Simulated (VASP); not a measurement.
VASP runs on TaC (space group Fm-3m) share one base input (PBE GGA, plane waves, VASP's PBE PAW potentials (set 64)) and change the settings named in each case.

POSCAR:
```
TaC
1
    0.0000000000     2.2339000000     2.2339000000
    2.2339000000     0.0000000000     2.2339000000
    2.2339000000     2.2339000000     0.0000000000
Ta C
1 1
Direct
  0.0000000000   0.0000000000   0.0000000000
  0.5000000000   0.5000000000   0.5000000000
```

### INCAR
```
SYSTEM=TaC
PREC=Accurate; ENCUT=400; LREAL=.False.
LASPH=.True.
EDIFF=1E-6; NELM=100; ALGO=Normal
LMAXMIX=6
ISMEAR=0; SIGMA=0.05
GGA=PE
ISIF=2
LWAVE=.False.; LCHARG=.False.
```

**KPOINTS**
```
K-points
0
gamma
  9 9 9
```

POTCAR, in this order: Ta_pv C (PBE.64 set). Program: vasp_std.

```json
[
 {"change": "base run", "E (eV/atom)": "-11.0972", "P (GPa)": "1.58", "−TS (eV)": "-0.0017"},
 {"change": "GGA = PS", "E (eV/atom)": "-11.7536", "P (GPa)": "-6.30", "−TS (eV)": "-0.0021"},
 {"change": "GGA_COMPAT = .FALSE., LNONCOLLINEAR = .TRUE., LSORBIT = .TRUE., MAGMOM = 0.0 0.0 0.0 0.0 0.0 0.0, program vasp_ncl", "E (eV/atom)": "___", "P (GPa)": "___", "−TS (eV)": "___"},
 {"change": "KPOINTS 2×2×2 Γ-centred mesh", "E (eV/atom)": "-10.3750", "P (GPa)": "11.74", "−TS (eV)": "-0.0096"}
]
```

Q: What belongs in the gaps?

A: 
- GGA_COMPAT = .FALSE., LNONCOLLINEAR = .TRUE., LSORBIT = .TRUE., MAGMOM = 0.0 0.0 0.0 0.0 0.0 0.0, program vasp_ncl, E (eV/atom): -11.4234
- GGA_COMPAT = .FALSE., LNONCOLLINEAR = .TRUE., LSORBIT = .TRUE., MAGMOM = 0.0 0.0 0.0 0.0 0.0 0.0, program vasp_ncl, P (GPa): 1.93
- GGA_COMPAT = .FALSE., LNONCOLLINEAR = .TRUE., LSORBIT = .TRUE., MAGMOM = 0.0 0.0 0.0 0.0 0.0 0.0, program vasp_ncl, −TS (eV): -0.0022

Energies of different potentials or functionals have different zeros.  Unless said otherwise, spin-orbit coupling is left out, though it shifts the bands of the heavy elements here.

The structure comes from a computed database's TaC entry (Fm-3m); how it stands against other phases isn't given here. The cell was not relaxed at this level. The pressures are not corrected for Pulay stress at the 400 eV cutoff, which can be as large as the small pressures here, so they don't show reliably how far the cell is from equilibrium. The electron count is odd and the run is not spin-polarised, which forces a metal.
